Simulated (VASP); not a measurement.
# MnB2W2 (P6mm) in VASP: single point with PBE

Aim: the single point of MnB2W2 with PBE.

All numbers are computed with VASP 6.6.1; they aren't measurements. Logs are shortened: lines on timing, memory, paths and dates and some standing lists are left out, and cuts for length are marked.

**1. The cell of the first run**

Symmetry: P6mm, No. 183, hexagonal system. The conventional cell has a = 2.924 Å, b = 2.924 Å, c = 8.009 Å, α = 90.00°, β = 90.00°, γ = 120.00°. Mn (site symmetry 6mm) has 6 B at 2.17 Å and 2 W at 2.39 to 2.99 Å and 6 Mn at 2.92 Å within 3.0 Å. B (site symmetry 3m) has 3 B at 1.69 Å and 3 Mn at 2.17 Å within 2.2 Å. Within 3.1 Å of W (site symmetry 6mm) lie 6 B at 2.35 Å and 7 W at 2.62 to 2.92 Å and 1 Mn at 2.99 Å. Within 3.2 Å of W (site symmetry 6mm) lie 1 Mn at 2.39 Å and 7 W at 2.62 to 2.92 Å.

The cell was generated, and may not be a known phase.

**2. Single point, PBE, collinear spin, ferromagnetic start**

File INCAR:

```
ALGO = Normal
EDIFF = 1E-6
ENCUT = 500
GGA = PE
GGA_COMPAT = False
ISIF = 2
ISMEAR = 0
ISPIN = 2
LASPH = True
LCHARG = True
LELF = True
LMAXMIX = 4
LORBIT = 11
LREAL = False
LVHAR = True
LWAVE = False
MAGMOM = 1.95 0 0 0 0
NBANDS = 36
NELM = 200
PREC = Accurate
SIGMA = 0.1
```

File KPOINTS:

```
k-points
0
Gamma
  12 12 6
```

File POSCAR:

```
MnB2W2
1.0
    2.9242119155      0.0000000000      0.0000000000
   -1.4621059577      2.5324418048      0.0000000000
    0.0000000000      0.0000000000      8.0089945138
Mn B W
1 2 2
Direct
    0.0000000000      0.0000000000      0.5599373548
    0.3333333333      0.6666666667      0.7302254038
    0.6666666667      0.3333333333      0.7302254038
    0.0000000000      0.0000000000      0.9336353721
    0.0000000000      0.0000000000      0.2611183553
```

Potentials or basis: VASP PAW PBE potentials, release 64 (Mn_pv, B, W_sv).

Started as:

```console
cat potpaw_PBE.64/Mn_pv/POTCAR potpaw_PBE.64/B/POTCAR potpaw_PBE.64/W_sv/POTCAR > POTCAR
mpirun -np 1 vasp_std > vasp.out
```

OUTCAR:

```text
EDIFF = 1E-6
   ENCUT = 500
   GGA = PE
   ISIF = 2
   ISMEAR = 0
   ISPIN = 2
   LASPH = True
   LORBIT = 11
   LREAL = False
   NELM = 200
   PREC = Accurate

 ion  position               nearest neighbor table
   1  0.000  0.000  0.560-   2 2.17   3 2.17   2 2.17   3 2.17   3 2.17   2 2.17   5 2.39   4 2.99

   2  0.333  0.667  0.730-   3 1.69   3 1.69   3 1.69   1 2.17   1 2.17   1 2.17   4 2.35   4 2.35
                             4 2.35
   3  0.667  0.333  0.730-   2 1.69   2 1.69   2 1.69   1 2.17   1 2.17   1 2.17   4 2.35   4 2.35
                             4 2.35
   4  0.000  0.000  0.934-   2 2.35   3 2.35   2 2.35   3 2.35   3 2.35   2 2.35   5 2.62   1 2.99

   5  0.000  0.000  0.261-   1 2.39   4 2.62

  LATTYP: Found a hexagonal cell.
 ALAT       =     2.9242119155
 C/A-ratio  =     2.7388557140

  Lattice vectors:

 A1 = (   2.9242119155,   0.0000000000,   0.0000000000)
 A2 = (  -1.4621059577,   2.5324418048,   0.0000000000)
 A3 = (   0.0000000000,   0.0000000000,   8.0089945138)

Analysis of symmetry for initial positions (statically):
=====================================================================
 Subroutine PRICEL returns:
 Original cell was already a primitive cell.

 Routine SETGRP: Setting up the symmetry group for a
 hexagonal supercell.

 Subroutine GETGRP returns: Found 12 space group operations
 (whereof 12 operations were pure point group operations)
 out of a pool of 24 trial point group operations.

The static configuration has the point symmetry C_6v.

Analysis of symmetry for dynamics (positions and initial velocities):
=====================================================================
 Subroutine PRICEL returns:
 Original cell was already a primitive cell.

 Routine SETGRP: Setting up the symmetry group for a
 hexagonal supercell.

 Subroutine GETGRP returns: Found 12 space group operations
 (whereof 12 operations were pure point group operations)
 out of a pool of 24 trial point group operations.

The dynamic configuration has the point symmetry C_6v.

Analysis of structural, dynamic, and magnetic symmetry:
=====================================================================
 Subroutine PRICEL returns:
 Original cell was already a primitive cell.

 Routine SETGRP: Setting up the symmetry group for a
 hexagonal supercell.

 Subroutine GETGRP returns: Found 12 space group operations
 (whereof 12 operations were pure point group operations)
 out of a pool of 24 trial point group operations.

The overall configuration has the point symmetry C_6v.

 Subroutine INISYM returns: Found 12 space group operations
 (whereof 12 operations are pure point group operations),
 and found     1 'primitive' translations

----------------------------------------------------------------------------------------

                                     Primitive cell

  volume of cell :      59.3098

  direct lattice vectors                    reciprocal lattice vectors
     2.924211915  0.000000000  0.000000000     0.341972480  0.197437903  0.000000000
    -1.462105958  2.532441805  0.000000000     0.000000000  0.394875806  0.000000000
     0.000000000  0.000000000  8.008994514     0.000000000  0.000000000  0.124859619

  length of vectors
     2.924211915  2.924211915  8.008994514     0.394875806  0.394875806  0.124859619

  position of ions in fractional coordinates (direct lattice)
     0.000000000  0.000000000  0.559937355
     0.333333333  0.666666667  0.730225404
     0.666666667  0.333333333  0.730225404
     0.000000000  0.000000000  0.933635372
     0.000000000  0.000000000  0.261118355

  ion indices of the primitive-cell ions
   primitive index   ion index
                 1           1
                 2           2
                 3           3
                 4           4
                 5           5

----------------------------------------------------------------------------------------

 KPOINTS: k-points

Automatic generation of k-mesh.
 Grid dimensions read from file:
 generate k-points for:   12   12    6

 Generating k-lattice:

  Cartesian coordinates                     Fractional coordinates (reciprocal lattice)
     0.028497707  0.016453159  0.000000000     0.083333333  0.000000000  0.000000000
     0.000000000  0.032906317  0.000000000     0.000000000  0.083333333  0.000000000
     0.000000000  0.000000000  0.020809936     0.000000000  0.000000000  0.166666667

  Length of vectors
     0.032906317  0.032906317  0.020809936

  Shift w.r.t. Gamma in fractional coordinates (k-lattice)
     0.000000000  0.000000000  0.000000000

 Subroutine IBZKPT returns following result:
 ===========================================

 Found     76 irreducible k-points:

 Following reciprocal coordinates:
            Coordinates               Weight
  0.000000  0.000000  0.000000      1.000000
  0.083333  0.000000  0.000000      6.000000
  0.166667  0.000000  0.000000      6.000000
  0.250000  0.000000  0.000000      6.000000
  0.333333  0.000000  0.000000      6.000000
  0.416667  0.000000  0.000000      6.000000
[... 16 lines left out ...]
  0.250000  0.000000  0.166667     12.000000
  0.333333  0.000000  0.166667     12.000000
 [... further k-points ...]
   k-points           NKPTS =     76   k-points in BZ     NKDIM =     76   number of bands    NBANDS=     36
   number of dos      NEDOS =    301   number of ions     NIONS =      5
   total plane-waves  NPLWV =  34560
   dimension x,y,z NGX =    24 NGY =   24 NGZ =   60
   dimension x,y,z NGXF=    48 NGYF=   48 NGZF=  120
   ions per type =               1   2   2
   NGX,Y,Z   is equivalent  to a cutoff of  13.64, 13.64, 12.45 a.u.
   NGXF,Y,Z  is equivalent  to a cutoff of  27.29, 27.29, 24.91 a.u.
 SYSTEM =  unknown system
   PREC   = accura    normal or accurate (medium, high low for compatibility)
   ISTART =      0    job   : 0-new  1-cont  2-samecut
   ICHARG =      2    charge: 1-file 2-atom 10-const
   ISPIN  =      2    spin polarized calculation?
   LNONCOLLINEAR =      F non collinear calculations
   LSORBIT =      F    spin-orbit coupling
   LASPH  =      T    aspherical Exc in radial PAW
   ENCUT  =  500.0 eV  36.75 Ry    6.06 a.u.   5.33  5.33 14.60*2*pi/ulx,y,z
   NELM   =    200;   NELMIN=  2; NELMDL= -5     # of ELM steps
   EDIFF  = 0.1E-05   stopping-criterion for ELM
   LREAL  =      F    real-space projection
   EDIFFG = 0.1E-04   stopping-criterion for IOM
   NSW    =      0    number of steps for IOM
   IBRION =     -1    ionic relax: 0-MD 1-quasi-New 2-CG
   NFREE  =      0    steps in history (QN), initial steepest desc. (CG)
   ISIF   =      2    stress and relaxation
   ISYM   =      2    0-nonsym 1-usesym 2-fastsym
   POTIM  = 0.5000    time-step for ionic-motion
   TEBEG  =    0.0;   TEEND  =   0.0 temperature during run
   PSTRESS=    0.0 pullay stress
   NELECT =      47.0000    total number of electrons
   NUPDOWN=      -1.0000    fix difference up-down
   EMIN   =  10.00;   EMAX   =-10.00  energy-range for DOS
   EFERMI =   0.00;   METHOD = LEGACY
   ISMEAR =     0;   SIGMA  =   0.10  broadening in eV -4-tet -1-fermi 0-gaus
   EFERMI_NEDOS =   21; number of points for ismear=-14 and -15
   IALGO  =     38    algorithm
   IMIX   =      4    mixing-type and parameters
     AMIX     =   0.40;   BMIX     =  1.00
     AMIX_MAG =   1.60;   BMIX_MAG =  1.00
  volume/ion in A,a.u.               =      11.86        80.05
  Fermi-wavevector in a.u.,A,eV,Ry     =   1.514951  2.862843 31.226425  2.295078
  Thomas-Fermi vector in A             =   2.624540
   LORBIT       =     11    0 simple, 1 ext, 2 COOP (PROOUT), +10 PAW based schemes
   GGA     = PE    functional components
   LHFCALC =     F    Hartree Fock is set to
   AEXX    =    0.0000 exact exchange contribution
   IVDW    =     0    specifies the selected vdW correction
   LEPSILON=     F    determine dielectric tensor
   LRPA    =     F    only Hartree local field effects (RPA)
 spin polarized calculation
 Gauss-broadening in eV      SIGMA  =   0.10
  energy-cutoff  :      500.00
  volume of cell :       59.31
 maximum number of plane-waves:      1530
 NGX is ok and might be reduce to    24
   NGX = 11   NGY = 11   NGZ = 29

 number of electron      47.0000013 magnetization      -0.0006768

 number of electron      47.0000013 magnetization       0.0001266

 Free energy of the ion-electron system (eV)
  ---------------------------------------------------
  ext. energy  EPLUGINS =         0.00000000
  ---------------------------------------------------
  free energy    TOTEN  =       -46.90906689 eV

  energy without entropy =      -46.88339943  energy(sigma->0) =      -46.89623316

 E-fermi :   9.5444     XC(G=0): -12.9168

 val. band max:        9.5440647980   @ k =   0.3333   0.0000   0.3333
 cond. band min:       9.5505003126   @ k =   0.4167   0.1667   0.3333
 fundamental gap:      0.0064355146
 Fermi energy:         9.5443607068

 spin component 1

 k-point     1 :       0.0000    0.0000    0.0000
  band No.  band energies     occupation
      1     -64.7168      1.00000
      2     -64.4624      1.00000
      3     -38.5866      1.00000
      4     -38.4670      1.00000
      5     -38.4670      1.00000
      6     -29.3050      1.00000
[... 27 lines left out ...]
     34      17.8754      0.00000
     35      17.9418      0.00000

 k-point     2 :       0.0833    0.0000    0.0000
  band No.  band energies     occupation
      1     -64.7133      1.00000
      2     -64.4591      1.00000
      3     -38.5854      1.00000
      4     -38.4749      1.00000
      5     -38.4690      1.00000
      6     -29.2969      1.00000
[... 27 lines left out ...]
     34      17.6284      0.00000
     35      18.1474      0.00000
[... 796 lines left out ...]
     34      17.3339      0.00000
     35      18.7611      0.00000

 k-point    24 :       0.3333    0.0000    0.1667
  band No.  band energies     occupation
      1     -64.6776      1.00000
      2     -64.4253      1.00000
      3     -38.5737      1.00000
      4     -38.5544      1.00000
      5     -38.4887      1.00000
      6     -29.2131      1.00000
[... 27 lines left out ...]
     34      16.7360      0.00000
     35      18.6356      0.00000

 [... further k-points ...]

 spin component 2

 k-point     1 :       0.0000    0.0000    0.0000
  band No.  band energies     occupation
      1     -64.7168      1.00000
      2     -64.4624      1.00000
      3     -38.5863      1.00000
      4     -38.4667      1.00000
      5     -38.4667      1.00000
      6     -29.3050      1.00000
[... 27 lines left out ...]
     34      17.8754      0.00000
     35      17.9418      0.00000

 k-point     2 :       0.0833    0.0000    0.0000
  band No.  band energies     occupation
      1     -64.7133      1.00000
      2     -64.4591      1.00000
      3     -38.5851      1.00000
      4     -38.4746      1.00000
      5     -38.4686      1.00000
      6     -29.2969      1.00000
[... 27 lines left out ...]
     34      17.6284      0.00000
     35      18.1474      0.00000
[... 796 lines left out ...]
     34      17.3339      0.00000
     35      18.7611      0.00000

 k-point    24 :       0.3333    0.0000    0.1667
  band No.  band energies     occupation
      1     -64.6776      1.00000
      2     -64.4254      1.00000
      3     -38.5735      1.00000
      4     -38.5540      1.00000
      5     -38.4883      1.00000
      6     -29.2131      1.00000
[... 27 lines left out ...]
     34      16.7360      0.00000
     35      18.6356      0.00000

 [... further k-points ...]

 [bands above 35 left out]

------------------------ aborting loop because EDIFF is reached ----------------------------------------

  FORCE on cell =-STRESS in cart. coord.  units (eV):
  Direction    XX          YY          ZZ          XY          YZ          ZX
  --------------------------------------------------------------------------------------
  -------------------------------------------------------------------------------------
  Total       -1.6560949     -1.6560949     -0.5983134     -0.0000000     -0.0000000      0.0000000
  in kB      -44.7372698    -44.7372698    -16.1626673     -0.0000000     -0.0000000      0.0000000
  external PRESSURE =     -35.2124023 kB  Pullay stress =       0.0000000 kB

 VOLUME and BASIS-vectors are now :
 -----------------------------------------------------------------------------
  energy-cutoff  :      500.00
  volume of cell :       59.31
      direct lattice vectors                 reciprocal lattice vectors
     2.924211915  0.000000000  0.000000000     0.341972480  0.197437903  0.000000000
    -1.462105958  2.532441805  0.000000000     0.000000000  0.394875806  0.000000000
     0.000000000  0.000000000  8.008994514     0.000000000  0.000000000  0.124859619

 POSITION                                       TOTAL-FORCE (eV/Angst)
 -----------------------------------------------------------------------------------
      0.00000      0.00000      4.48454         0.000000      0.000000     -0.120977
     -0.00000      1.68829      5.84837        -0.000000      0.000000     -0.107130
      1.46211      0.84415      5.84837        -0.000000      0.000000     -0.107130
      0.00000      0.00000      7.47748        -0.000000     -0.000000     -0.211666
      0.00000      0.00000      2.09130        -0.000000     -0.000000      0.546903
 -----------------------------------------------------------------------------------
    total drift:                               -0.000000     -0.000000     -0.000798

  FREE ENERGIE OF THE ION-ELECTRON SYSTEM (eV)
  ---------------------------------------------------
  free  energy   TOTEN  =       -46.9090668869 eV

  energy  without entropy=      -46.8833994316  energy(sigma->0) =      -46.89623316

 total charge

# of ion       s       p       d       tot
------------------------------------------
    1        0.304   6.335   5.295  11.933
    2        0.701   1.420   0.000   2.122
    3        0.701   1.420   0.000   2.122
    4        2.339   6.306   3.472  12.117
    5        2.427   6.196   3.303  11.927
--------------------------------------------------
tot          6.473  21.678  12.070  40.220

 magnetization (x)

# of ion       s       p       d       tot
------------------------------------------
    1        0.000   0.000   0.000   0.000
    2       -0.000   0.000   0.000   0.000
    3       -0.000   0.000   0.000   0.000
    4       -0.000  -0.000   0.000   0.000
    5       -0.000   0.000  -0.000  -0.000
--------------------------------------------------
tot         -0.000   0.000   0.000   0.000
```

Run time: 8 min. Hardware: 1 thread of Intel Xeon 8259CL, shared host; peak memory 0.38 GiB.

Results:

```
Free energy                                           : -46.9091 eV
Pressure                                              : -3.5 GPa
Largest force                                         : 0.547 eV/Å
Net moment                                            : 0.00 μB per cell
Valence electrons inside the program's atomic spheres : Mn 11.93; B 2.12; W 12.12, 11.93
```

Forces in eV/Å, atoms in the order of the input:
```
Mn   0.000  0.000 -0.121
B    0.000  0.000 -0.107
B    0.000  0.000 -0.107
W    0.000  0.000 -0.212
W    0.000  0.000  0.547
```

Caveat: the cell stands under tension; the moments typed at the start vanished in this run; spin-orbit coupling is left out, which moves the levels of the heavy elements.
